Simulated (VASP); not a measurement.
A VASP calculation is set up with these files.

**INCAR**
```
SYSTEM = Nb
PREC = Accurate
ENCUT = 400
EDIFF = 1E-6
NELM = 100
ALGO = Normal
LREAL = .FALSE.
LASPH = .TRUE.
ISMEAR = 1
SIGMA = 0.1
GGA = PE
LMAXMIX = 4
LWAVE = .FALSE.
LCHARG = .FALSE.
ISIF = 2
```

**POSCAR**
```
Nb
1
   -3.1803651000     3.1803651000     3.1803651000
    3.1803651000    -3.1803651000     3.1803651000
    3.1803651000     3.1803651000    -3.1803651000
Nb
1
Direct
  0.0000000000   0.0000000000   0.0000000000
```

**KPOINTS**
```
Automatic mesh
0
Gamma
4 4 4
0 0 0
```

POTCAR, in this order: Nb_sv (PBE.64 set). Program: vasp_std.

Output

standard output:
```
 POSCAR found type information on POSCAR Nb
 POSCAR found :  1 types and       1 ions
 Reading from existing POTCAR
 Reading from existing POTCAR
 LDA part: xc-table for (Slater+PW92), standard interpolation
 POSCAR, INCAR and KPOINTS ok, starting setup
 WAVECAR not read
 entering main loop
       N       E                     dE             d eps       ncg     rms          rms(c)
DAV:   1     0.347198025420E+02    0.34720E+02   -0.54442E+03   248   0.798E+02
DAV:   2     0.241197024737E+01   -0.32308E+02   -0.31373E+02   178   0.214E+02
DAV:   3    -0.161636713370E+01   -0.40283E+01   -0.38628E+01   300   0.399E+01
DAV:   4    -0.180554466502E+01   -0.18918E+00   -0.16081E+00   220   0.677E+00
DAV:   5    -0.183269780729E+01   -0.27153E-01   -0.20005E-01   286   0.201E+00    0.337E+00
DAV:   6    -0.138096858910E+01    0.45173E+00   -0.39674E+00   266   0.107E+01    0.172E+00
DAV:   7    -0.137210845947E+01    0.88601E-02   -0.21987E-01   268   0.406E+00    0.116E+00
DAV:   8    -0.139268782898E+01   -0.20579E-01   -0.53097E-02   184   0.178E+00    0.845E-01
DAV:   9    -0.139772154574E+01   -0.50337E-02   -0.53920E-03   234   0.625E-01    0.695E-01
DAV:  10    -0.140499467778E+01   -0.72731E-02   -0.11087E-01   160   0.203E+00    0.437E-01
DAV:  11    -0.141065578472E+01   -0.56611E-02   -0.19752E-02   160   0.139E+00    0.218E-01
DAV:  12    -0.141220158952E+01   -0.15458E-02   -0.75202E-03   160   0.617E-01    0.881E-02
DAV:  13    -0.141219877653E+01    0.28130E-05   -0.18989E-03   180   0.347E-01    0.967E-02
DAV:  14    -0.141246915567E+01   -0.27038E-03   -0.59247E-04   184   0.180E-01    0.247E-02
DAV:  15    -0.141247707470E+01   -0.79190E-05   -0.13980E-04   284   0.759E-02    0.167E-02
DAV:  16    -0.141247689661E+01    0.17809E-06   -0.48772E-06   198   0.195E-02
   1 F= -.14124769E+01 E0= -.14106219E+01  d E =-.556502E-02
```

### OUTCAR
```
------------------------ aborting loop because EDIFF is reached ----------------------------------------
  FORCE on cell =-STRESS in cart. coord.  units (eV):
  Direction    XX          YY          ZZ          XY          YZ          ZX
  --------------------------------------------------------------------------------------
  Total       -2.0490593     -2.0490593     -2.0490593      0.0000000      0.0000000      0.0000000
  in kB      -25.5137427    -25.5137427    -25.5137427      0.0000000      0.0000000      0.0000000
  external PRESSURE =     -25.5137427 kB  Pullay stress =       0.0000000 kB
  volume of cell :      128.67
      direct lattice vectors                 reciprocal lattice vectors
    -3.180365100  3.180365100  3.180365100     0.000000000  0.157214654  0.157214654
     3.180365100 -3.180365100  3.180365100     0.157214654  0.000000000  0.157214654
     3.180365100  3.180365100 -3.180365100     0.157214654  0.157214654  0.000000000
 POSITION                                       TOTAL-FORCE (eV/Angst)
 -----------------------------------------------------------------------------------
      0.00000      0.00000      0.00000        -0.000000      0.000000      0.000000
 -----------------------------------------------------------------------------------
    total drift:                               -0.000000      0.000000      0.000000
  FREE ENERGIE OF THE ION-ELECTRON SYSTEM (eV)
  ---------------------------------------------------
  free  energy   TOTEN  =        -1.4124768966 eV

  energy  without entropy=       -1.4069118770  energy(sigma->0) =       -1.41062189
```
(Selected blocks of OUTCAR.)

Question: The run ends quietly. Is anything wrong with it?

Answer: The cause: the lattice was typed in bohr, and VASP reads ångström. The run ends without an error. Against the sound run, the energy per atom (σ→0) goes up by 8.774 eV/atom (both runs are without spin polarisation, which overstates the rise, as Nb atoms this far apart carry moments); the pressure rises by 5.57 GPa, from -8.12 to -2.55 GPa, since the sound run's cell is itself somewhat stretched and the pull between atoms fades at large distance; the volume grows by 570 %. To mend it, correct POSCAR, correct KPOINTS.
### POSCAR
```
Nb
1
   -1.6830000000     1.6830000000     1.6830000000
    1.6830000000    -1.6830000000     1.6830000000
    1.6830000000     1.6830000000    -1.6830000000
Nb
1
Direct
  0.0000000000   0.0000000000   0.0000000000
```
**KPOINTS**
```
Automatic mesh
0
Gamma
11 11 11
0 0 0
```
The mended run (PBE GGA, plane waves, VASP's PBE PAW potentials (set 64)) converges, and its OSZICAR ends with
```
   1 F= -.10184545E+02 E0= -.10184645E+02  d E =0.300664E-03
```

The compound is Nb in the bcc structure. The cell was not relaxed at this level.
